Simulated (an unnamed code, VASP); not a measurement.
# Cross-check of CrBr2 between VASP and the unnamed code, part 2 of 3

Wanted: the spread between two codes on one cell, functional and k mesh. The structure shown is the end of the VASP relaxation below.

VASP 6.6.1 and the unnamed code.

So far: Starting point; VASP: relaxation, LDA.

## (3) the unnamed code: single point, LDA

Level of this step: the unnamed code beside VASP: Kohn-Sham DFT, plane waves, LDA (unnamed code).

The unnamed code runs on its default PAW (the set named soft_2) files.

The same cell, functional (in two slightly different forms), mesh and smearing now go to the unnamed code, which takes its cutoff from its data sets.

Input file input.yaml:

```yaml
crystal:
  lattice:
    - [4.16836998, 0.0, 0.0]
    - [2.55970165, 3.28986866, 0.0]
    - [0.0, 0.0, 24.48202531]
  atoms:
    - { symbol: Br, position: [0.43778487, 0.43778487, 0.67385816] }
    - { symbol: Br, position: [0.16956179, 0.16956179, 0.56212018] }
    - { symbol: Br, position: [0.53928551, 0.53928551, 0.43787982] }
    - { symbol: Br, position: [0.27106243, 0.27106243, 0.32614184] }
    - { symbol: Cr, position: [0.80163369, 0.80163369, 0.61835292], spin: 3.0 }
    - { symbol: Cr, position: [0.90721361, 0.90721361, 0.38164708], spin: 3.0 }
hamiltonian:
  xc: lda
  pseudopotentials: { kind: paw }
magnetization:
  spin_polarized: true
kpoints:
  mp_grid: { grid: [7, 7, 1] }
scf:
  occupations: { method: gaussian, width: 0.05 }
  n_extra_bands: 10
efield:
  axis: 3
  dipole_correction: true
  ramp_width: 0.04
output:
  forces: true
  eigenvalues: true
```

Command:

```bash
dft run input.yaml --threads 4 --pin off --max-ram 9216MiB --backend cpu --events-out ev --progress --plain --runs-dir out
```

Numbers of over 12 decimals in the logs are rounded to 6 here.

The log of the run:

```text
scf.n_extra_bands = 10 over 28 filled bands (N_el = 56.0): the run solves 38 bands
Engine: dft, aarch64-unknown-linux-gnu
Pseudopotentials: kind: paw
Pseudopotential: Br, paw, valence charge 7, recommended cutoff 420 eV (normal), Br.paw
Pseudopotential: Cr, paw, valence charge 14, recommended cutoff 420 eV (normal), Cr.paw
Functional definition: SPW92
  exchange = slater_x
  correlation = pw_c
Crystal: 6 atoms, lattice volume = 335.732 Å³
Basis set: ecut = 420 eV, 6515 PW (Γ)
Bands: 38, of which v1, the nominal top of the filled ones, is band 28 counted from 1 (27 counted from 0)
Symmetry: 2 space group operations
k-points: 16 of 49 (time reversal used)
Non-local potential: Br, projectors of the file, l = 0: 2, l = 1: 2, l = 2: 2
Non-local potential: Cr, projectors of the file, l = 0: 3, l = 1: 2, l = 2: 3, l = 3: 1
PAW form: soft (Blöchl's): semilocal exchange-correlation on the pseudo side does not see the compensation charge
PAW frozen core: Br, regenerated for the run's functional, and the local potential with it (the file was generated under x = pbe(κ = 0.804, μ = 0.219515), c = pbe(β = 0.066725))
PAW frozen core: Cr, regenerated for the run's functional, and the local potential with it (the file was generated under x = pbe(κ = 0.804, μ = 0.219515), c = pbe(β = 0.066725))
PAW one-centre angular grid: Br, 110 points (default); XC on 64 Gauss nodes
PAW one-centre angular grid: Cr, 590 points (default); XC on 64 Gauss nodes
Initial density: superposition of atomic densities (neutral atoms: chi_scale 0, normalization atom)
Starting moments: Σ|m| = 6 μB on 2 of 6 sites
Initial wavefunctions: pseudopotential atomic-orbital guess
Functional: x = slater, c = lda
SCF iter   1: F=—  HF=-17424.675164 eV  |F-HF|=—  |Δ(HF+E_count)|=         —  Δρ=3.68e-2 (↑1.93e-2 ↓3.68e-2)  dr2=5.02e0  dr2_m=1.62e0  M=8.000 μB ∫|m|=8.112 μB  β_m=0.90  ethr=3.10e-3  p=-0.000 e·Å  D=-1.84e-14 V/Å  ΔV_dip=0.00 eV  dr2_dipole=9.96e-10  V_vac-E_F(+/−)=4.62/4.62 eV  ⟨swp⟩=11.6  Hψ=6787  notcnv=0
Mixer restart at iter 1: flushing history
efield: sawtooth ramp at fractional position 0.9800 (placed from the atoms, in the widest stretch of the axis that holds none; the zero of the levels goes with the place), width 0.0400; the density the first Hamiltonian is built on has a dipole p = -0.000 e·Å; the dipole correction subtracts the counter field D = -1.84e-14 V/Å, which shifts the + side's vacuum level by +0.00 eV against the − side's; the planar-averaged density in the ramp window peaks in size at 3.1e-6 e/Å³
preconditioner: auto → Resta (q_TF=auto, 2.024 Å⁻¹)  ε∞=2.9  [insulator: Δε(μ)=0.154 eV  Ē_g=9.205 eV  σ=0.050 eV  W_gap=0.97  n_scr=52 (ndim 8)  ℏωp=12.8 eV  f_vac=0.518  D(μ)=0.10/eV (n_scr^D=0)  ε∞_Penn≈2.9  vacuum switching on, ρ_ref=6.1e-3 e/Å³]
spin=Collinear: Resta preconditioning applied to the charge; magnetization (m = ρ↑ − ρ↓) channel mixes plain (no charge-response kernel on spin).
SCF iter   2: F=—  HF=-17424.085354 eV  |F-HF|=—  |Δ(HF+E_count)|=   5.90e-1  Δρ=1.23e-2 (↑1.02e-2 ↓1.23e-2)  dr2=5.36e-1  dr2_m=2.41e-1  M=8.000 μB ∫|m|=8.257 μB  β_m=1.00  ethr=3.10e-3  p=-0.000 e·Å  D=-2.85e-6 V/Å  ΔV_dip=0.00 eV  dr2_dipole=7.95e-10  V_vac-E_F(+/−)=5.13/5.13 eV  ⟨swp⟩=2.8  Hψ=2835  notcnv=0  defer=86  κ⁻¹=1.0e0(r=1)
density mixer auto → broyden: gapped, with many states about μ (density of states about μ 0.62 of a free-electron gas's, 52 screened modes)
SCF iter   3: F=—  HF=-17423.708586 eV  |F-HF|=—  |Δ(HF+E_count)|=   3.77e-1  Δρ=4.23e-3 (↑3.99e-3 ↓4.23e-3)  dr2=1.20e-1  dr2_m=4.78e-4  M=8.000 μB ∫|m|=8.308 μB  β_m=1.00  ethr=9.56e-4  p=0.000 e·Å  D=1.21e-6 V/Å  ΔV_dip=-0.00 eV  dr2_dipole=1.55e-10  V_vac-E_F(+/−)=5.08/5.08 eV  ⟨swp⟩=2.0  Hψ=1704  notcnv=0  defer=86  κ⁻¹=3.6e-2(r=2)
SCF iter   4: F=—  HF=-17423.671073 eV  |F-HF|=—  |Δ(HF+E_count)|=   3.75e-2  Δρ=2.33e-3 (↑2.33e-3 ↓2.31e-3)  dr2=3.83e-2  dr2_m=7.93e-5  M=8.000 μB ∫|m|=8.306 μB  β_m=1.00  ethr=2.15e-4  p=0.000 e·Å  D=3.22e-6 V/Å  ΔV_dip=-0.00 eV  dr2_dipole=2.59e-10  V_vac-E_F(+/−)=4.95/4.95 eV  ⟨swp⟩=2.5  Hψ=2249  notcnv=0  defer=86  κ⁻¹=5.0e-3(r=3)
SCF iter   5: F=—  HF=-17423.664267 eV  |F-HF|=—  |Δ(HF+E_count)|=   6.81e-3  Δρ=5.11e-4 (↑5.11e-4 ↓4.87e-4)  dr2=2.08e-3  dr2_m=3.68e-5  M=8.000 μB ∫|m|=8.308 μB  β_m=1.00  ethr=6.84e-5  p=0.000 e·Å  D=2.47e-7 V/Å  ΔV_dip=-0.00 eV  dr2_dipole=2.92e-14  V_vac-E_F(+/−)=4.83/4.83 eV  ⟨swp⟩=2.0  Hψ=2320  notcnv=0  defer=86  κ⁻¹=1.1e-4(r=4)
SCF iter   6: F=—  HF=-17423.665284 eV  |F-HF|=—  |Δ(HF+E_count)|=   1.02e-3  Δρ=1.87e-4 (↑1.87e-4 ↓1.56e-4)  dr2=3.71e-4  dr2_m=9.18e-6  M=8.000 μB ∫|m|=8.307 μB  β_m=1.00  ethr=3.72e-6  p=0.000 e·Å  D=2.22e-7 V/Å  ΔV_dip=-0.00 eV  dr2_dipole=1.29e-14  V_vac-E_F(+/−)=4.82/4.82 eV  ⟨swp⟩=2.3  Hψ=2122  notcnv=0  defer=86  κ⁻¹=2.3e-5(r=5)
SCF iter   7: F=—  HF=-17423.665405 eV  |F-HF|=—  |Δ(HF+E_count)|=   1.21e-4  Δρ=7.09e-5 (↑6.85e-5 ↓7.09e-5)  dr2=6.77e-5  dr2_m=1.18e-7  M=8.000 μB ∫|m|=8.307 μB  β_m=1.00  ethr=6.63e-7  p=0.000 e·Å  D=2.24e-7 V/Å  ΔV_dip=-0.00 eV  dr2_dipole=2.57e-13  V_vac-E_F(+/−)=4.81/4.81 eV  ⟨swp⟩=2.2  Hψ=1963  notcnv=0  defer=86  κ⁻¹=6.7e-6(r=6)
SCF iter   8: F=—  HF=-17423.665379 eV  |F-HF|=—  |Δ(HF+E_count)|=   2.55e-5  Δρ=3.87e-5 (↑3.87e-5 ↓3.54e-5)  dr2=1.98e-5  dr2_m=2.98e-7  M=8.000 μB ∫|m|=8.307 μB  β_m=1.00  ethr=1.21e-7  p=0.000 e·Å  D=1.03e-7 V/Å  ΔV_dip=-0.00 eV  dr2_dipole=2.46e-14  V_vac-E_F(+/−)=4.81/4.81 eV  ⟨swp⟩=2.0  Hψ=1888  notcnv=0  defer=86  κ⁻¹=1.8e-6(r=7)
SCF iter   9: F=—  HF=-17423.665380 eV  |F-HF|=—  |Δ(HF+E_count)|=   8.10e-7  Δρ=1.62e-5 (↑1.62e-5 ↓1.08e-5)  dr2=1.98e-6  dr2_m=7.13e-8  M=8.000 μB ∫|m|=8.307 μB  β_m=1.00  ethr=3.53e-8  p=0.000 e·Å  D=6.02e-9 V/Å  ΔV_dip=-0.00 eV  dr2_dipole=3.44e-14  V_vac-E_F(+/−)=4.80/4.80 eV  ⟨swp⟩=2.1  Hψ=1814  notcnv=0  defer=86  κ⁻¹=4.3e-8(r=8)
[...]
iter 24 met the thresholds in force, and the SCF goes on: an eigenvalue changes by 4.40 meV, over its tolerance of 1.00 meV (output.eigenvalues, Limitations)
SCF iter  24: F=-17423.665382 eV  HF=-17423.665382 eV  |F-HF|=1.96e-10  |Δ(HF+E_count)|=   3.49e-8  Δρ=3.73e-7 (↑3.73e-7 ↓3.62e-7)  dr2=4.05e-9  dr2_m=3.83e-12  M=8.000 μB ∫|m|=8.307 μB  β_m=1.00  ethr=1.85e-11  p=0.000 e·Å  D=1.22e-8 V/Å  ΔV_dip=-0.00 eV  dr2_dipole=5.21e-18  V_vac-E_F(+/−)=4.80/4.80 eV  ⟨swp⟩=2.7  Hψ=3472  notcnv=0  κ⁻¹=4.0e-3(r=4)
iter 25 met the thresholds in force, and the SCF goes on: an eigenvalue changes by 1.10 meV, over its tolerance of 1.00 meV (output.eigenvalues, Limitations)
SCF iter  25: F=-17423.665382 eV  HF=-17423.665382 eV  |F-HF|=2.62e-10  |Δ(HF+E_count)|=   1.11e-9  Δρ=2.16e-7 (↑2.16e-7 ↓1.06e-7)  dr2=3.36e-10  dr2_m=3.01e-11  M=8.000 μB ∫|m|=8.307 μB  β_m=1.00  ethr=7.23e-12  p=0.000 e·Å  D=3.08e-8 V/Å  ΔV_dip=-0.00 eV  dr2_dipole=7.80e-15  V_vac-E_F(+/−)=4.80/4.80 eV  ⟨swp⟩=1.0  Hψ=2969  notcnv=0
Mixer restart at iter 25: flushing history
iter 26 met the thresholds in force, and the SCF goes on: an eigenvalue changes by 1.84 meV, over its tolerance of 1.00 meV (output.eigenvalues, Limitations)
SCF iter  26: F=-17423.665382 eV  HF=-17423.665382 eV  |F-HF|=4.95e-10  |Δ(HF+E_count)|=  2.18e-11  Δρ=2.02e-7 (↑2.02e-7 ↓9.46e-8)  dr2=5.59e-10  dr2_m=1.11e-11  M=8.000 μB ∫|m|=8.307 μB  β_m=1.00  ethr=1.00e-12  p=-0.000 e·Å  D=-3.38e-8 V/Å  ΔV_dip=0.00 eV  dr2_dipole=7.86e-14  V_vac-E_F(+/−)=4.80/4.80 eV  ⟨swp⟩=1.0  Hψ=3063  notcnv=0  κ⁻¹=1.0e0(r=1)
iter 27 met the thresholds in force, and the SCF goes on: an eigenvalue changes by 1.12 meV, over its tolerance of 1.00 meV (output.eigenvalues, Limitations)
SCF iter  27: F=-17423.665382 eV  HF=-17423.665382 eV  |F-HF|=3.24e-10  |Δ(HF+E_count)|=  2.55e-11  Δρ=1.03e-7 (↑1.03e-7 ↓4.72e-8)  dr2=2.96e-10  dr2_m=4.32e-12  M=8.000 μB ∫|m|=8.307 μB  β_m=1.00  ethr=1.00e-12  p=0.000 e·Å  D=9.99e-8 V/Å  ΔV_dip=-0.00 eV  dr2_dipole=2.23e-13  V_vac-E_F(+/−)=4.80/4.80 eV  ⟨swp⟩=1.0  Hψ=3005  notcnv=0  κ⁻¹=1.1e-1(r=2)
SCF iter  28: F=-17423.665382 eV  HF=-17423.665382 eV  |F-HF|=3.64e-12  |Δ(HF+E_count)|=  8.37e-11  Δρ=4.13e-8 (↑4.13e-8 ↓1.04e-8)  dr2=1.44e-11  dr2_m=1.02e-12  M=8.000 μB ∫|m|=8.307 μB  ethr=1.00e-12  p=-0.000 e·Å  D=-1.19e-8 V/Å  ΔV_dip=0.00 eV  dr2_dipole=2.20e-14  V_vac-E_F(+/−)=4.80/4.80 eV  ⟨swp⟩=1.0  Hψ=2830  notcnv=0
SCF 1 converged in 28 iterations: F = -17423.665382 eV  dr2 = 1.44e-11
  greatest PAW one-centre occupation: 1.000 electrons in one spin orbital (limit 2), on the Cr atom at site 5 (counted from 0), in its partial waves of l = 0
this state was not tested for a lower state beside it, because the mixer in use, unlike msr1, does not test its closes by its own steps (another_mixer; see scf.mixing.algorithm and scf.lower_state_search)
SCF converged after 28 iterations
an eigenvalue changed by more than its tolerance at an iteration that met the thresholds in force, so the SCF went on 4 times, its first undamped step at iteration 25: the last check found none over its tolerance
Magnetization: 8.0000 μB (32.0000 up, 24.0000 down)
Absolute magnetization: 8.2999 μB (∫|ρ↑−ρ↓|, with the PAW one-centre terms)
Spin contamination: 0.0677 ħ² per cell (⟨S²⟩ above its minimum at these occupations)
Per-site moments (μB) at R_I (Å): [(-0.00213108, 1.030348), (-0.0040378, 1.029303), (-0.0040378, 1.029303), (-0.00213108, 1.030348), (3.426764, 1.029303), (3.426764, 1.029303)]
Free energy (F): -17423.665382 eV
Harris-Foulkes:  -17423.665382 eV  (|F-HF|=3.64e-12)
Internal energy: -17423.665380 eV  (E = F + TS)
E sigma→0 (E₀):  -17423.665381 eV
Entropy (-TS):   -0.000002 eV (-0.000 meV/atom)
Fermi energy:    0.290149 eV
Dipole field:    D = 0.000000 V/Å  (p = 0.000000 e·Å, saw-weighted, corrected)
Work function:   Φ+ = 4.7958 eV   Φ− = 4.7958 eV
Levels:          The Fermi level and band energies are counted from a zero that moves with the ramp; work functions are not
--- Per-component energies (eV) ---
  E_band       = -1013.836780
  E_kinetic    = 1218.868273
  E_local      = -32522.244936  (includes V_loc(G=0)·N_el)
  E_nonlocal   = 467.921098
  E_hartree    = 15565.661188
  E_xc         = -1315.939748
  E_vxc        = -767.118308  (∫ρ·V_xc dr)
  E_paw        = -10935.018423  (= ΣΔE_a)
  E_vpaw       = -542.586013  (= ΣTr[D̂ρ^β])
  E_aug_tail   = 0.000710  (compensation charges beyond the density's cutoff)
  E_efield     = 0.000000  (sawtooth field / dipole correction)
  E_vefield    = 0.000000  (∫n·V_field dr)
  E_ewald      = 10095.530164
  E_core_change = 1.556295  (= ΣΔE_core)
  E_smearing   = -0.000002  (= −TS)
  E_closure    = 0.000000  (closes the sum)
  Σ components = -17423.665382   (vs F -17423.665382, Δ=0.00e0)
--- Forces (eV/Å), atoms counted from 1 ---
  atom   1  Br    -0.02012804    -0.00984214    -0.00060558
  atom   2  Br     0.02215778     0.01083463    -0.01097405
  atom   3  Br    -0.02215928    -0.01083537     0.01097457
  atom   4  Br     0.02012058     0.00983849     0.00060618
  atom   5  Cr     0.00542651     0.00265344    -0.01445644
  atom   6  Cr    -0.00542957    -0.00265493     0.01446126
  max |Σ_I F_I| component: 1.20e-5 eV/Å
--- Band table (eV; the first three rows and the last of 32) ---
  k-point 0 ↑: bands = [... 24 lower, -1.4909, -1.4663, -1.1115, -1.1096, -0.8949, -0.8787, 0.1333, 0.1728, ... 6 higher]
  k-point 1 ↑: bands = [... 24 lower, -1.2147, -1.1592, -1.0376, -1.0166, -0.7595, -0.7267, -0.0470, 0.0170, ... 6 higher]
  k-point 2 ↑: bands = [... 24 lower, -1.1125, -1.0881, -0.9866, -0.9396, -0.7323, -0.6829, -0.1583, -0.0537, ... 6 higher]
  k-point 15 ↓: bands = [... 24 lower, 1.4084, 1.4377, 2.1651, 2.1764, 2.2782, 2.2791, 2.5611, 2.5619, ... 6 higher]
```

It took 61 s on 4 threads of Arm Neoverse N1, shared host; peak memory 0.87 GiB; 3.9 min of CPU time.

In the SCF lines HF is the Harris–Foulkes energy and dr2 the Hartree energy of the density residual, in eV; the loop may stop once dr2 is under the threshold and the program's other checks hold. Hψ counts applications of the Hamiltonian.

## (4) Comparison

Known differences besides the potentials themselves: the two LDA forms differ slightly; the data sets hold 56 valence electrons in the unnamed code (default PAW (the set named soft_2) files) and 40 in VASP; the cutoff is 420 eV in the unnamed code and 300 eV in VASP (PREC = Normal); VASP's log shows a relativistic correction to its local exchange, the unnamed code's none; site moments are counted in spheres of each program's own size. Total energies have different zeros and are not compared.

The two programs side by side:

| quantity | unnamed code | VASP | difference |
| --- | --- | --- | --- |
| gap on the k mesh (eV) | 0.242 | 0.191 | +0.052 |
| total moment (μB) | 8.00 | 8.00 | 0.00 |
| moment on Cr5 (μB) | 3.43 | 3.68 | -0.25 |
| moment on Cr6 (μB) | 3.43 | 3.68 | -0.25 |

At this near-relaxed geometry the largest component of a force difference is 16 meV/Å. A gap on the mesh is an upper bound, since the band edges may lie between its points. VASP's last cycles still show a density residual of 4e-03, so its state may not be settled.

[end of part 2 of 3]

[Lines on the potential files, build, host, timing and source positions are cut from VASP's logs without a mark.]

[Logs are printed without paths, hosts, clocks, repeated set-up lines and the standing remarks that a program may print on its own settings, such as how far it seeks lower states.]

[Hosts, paths, dates, database ids (printed as entryN), source tags and the programs' standing remarks are cut or masked in the printed files.]
